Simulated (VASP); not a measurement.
**VASP inputs for LuSb (distorted zincblende)**

INCAR

```
LCHARG = .FALSE.
NELM = 120
SIGMA = 0.02
ENCUT = 520
LASPH = .TRUE.
NSW = 0
GGA = PS
ISMEAR = -1
LWAVE = .FALSE.
PREC = Accurate
ISIF = 2
LREAL = .FALSE.
NBANDS = 14
EDIFF = 1E-7
IBRION = -1
```

KPOINTS

```
KPOINTS created by Atomic Simulation Environment
0
Gamma
6 6 6
0 0 0
```

POSCAR

```
Lu Sb
 1.0000000000000000
    -0.0767000000000000    3.5809000000000002    3.4653000000000000
     3.3813000000000000   -0.0417000000000000    3.4302999999999999
     3.3601000000000001    3.5247000000000002   -0.0205000000000000
 Lu  Sb
   1   1
Cartesian
  3.2911077099999999  0.1777812100000000  3.5507470500000000
  1.7037703799999999  1.6252365600000003  1.6480065600000000
```

VASP ran with the recommended PBE PAW datasets (14 valence electrons in the cell).

Q: Estimate the main results of this run.

A: gap between bands v and c on the k mesh 1.34 eV; least direct gap on the k mesh 1.34 eV; pressure -1.2 GPa; largest force 1.69 eV/Å.

The PBEsol single point behind this (2 atoms in its input) took 2.6 min on one MPI rank of Intel Xeon Platinum 8488C. Launch command: `mpirun -np 1 vasp_std`. The host was shared with other jobs, which can slow a run.
